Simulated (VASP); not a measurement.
Computed with PBEsol GGA, VASP's PBE PAW potentials (set 64) (plane waves; VASP).

Input for VASP

**KPOINTS**
```
Automatic mesh
0
Gamma
9 9 1
0 0 0
```

### POSCAR
```
TiN(100) slab
27.4998330
  0.1081577572   0.0000000000   0.0000000000
  0.0000000000   0.1081577572   0.0000000000
  0.0000000000   0.0000000000   1.0000000099
Ti N
6 6
Cart
  0.0000000000   0.0540788786   0.3135630635
  0.0540788786   0.1081577572   0.3863709774
  0.0000000000   0.0540788786   0.4607926884
  0.0540788786   0.0000000000   0.5392073214
  0.0000000000   0.0540788786   0.6136290324
  0.0540788786   0.0000000000   0.6864369464
  0.1081577572   0.0540788786   0.3850143780
  0.0540788786   0.0000000000   0.3069768048
  0.0000000000   0.0540788786   0.5374031676
  0.0540788786   0.0000000000   0.4625968423
  0.0000000000   0.0540788786   0.6930232050
  0.0540788786   0.0000000000   0.6149856319
```

INCAR:
```
ALGO=Normal
DIPOL=0.5 0.5 0.5
EDIFF=1E-6
ENCUT=450
GGA=PS
IDIPOL=3
ISMEAR=1
LASPH=.TRUE.
LCHARG=.FALSE.
LDIPOL=.TRUE.
LMAXMIX=4
LORBIT=11
LREAL=.FALSE.
LVHAR=.TRUE.
LWAVE=.FALSE.
NELM=100
NELMIN=4
PREC=Normal
SIGMA=0.1
SYSTEM=TiN(100) slab
```

POTCAR, in this order: Ti_sv N (PBE.64 set). Program: vasp_std. Read from the step before: WAVECAR.

Q: Estimate the energy per atom (σ→0), band gap (on the k-mesh).

A: 
* **energy per atom (σ→0)**: -10.257 eV/atom
* **band gap (on the k-mesh)**: none (metal, semimetal or under 0.01 eV)

File OSZICAR:
```
       N       E                     dE             d eps       ncg     rms          rms(c)
DAV:   1    -0.123088488847E+03   -0.12309E+03   -0.18800E-03  2679   0.306E-01    0.924E-02
DAV:   2    -0.123090710836E+03   -0.22220E-02   -0.28637E-02  2639   0.125E+00    0.309E-01
DAV:   3    -0.123088237729E+03    0.24731E-02   -0.15386E-02  2748   0.945E-01    0.385E-02
DAV:   4    -0.123088226630E+03    0.11100E-04   -0.32597E-04  2546   0.127E-01    0.104E-02
DAV:   5    -0.123088227203E+03   -0.57337E-06   -0.21253E-05  2644   0.314E-02    0.313E-03
DAV:   6    -0.123088227271E+03   -0.67717E-07   -0.15222E-06  1503   0.761E-03
   1 F= -.12308823E+03 E0= -.12308960E+03  d E =0.410836E-02
```

The cell is a thin slab with vacuum, built from TiN (rock salt): (100) face.
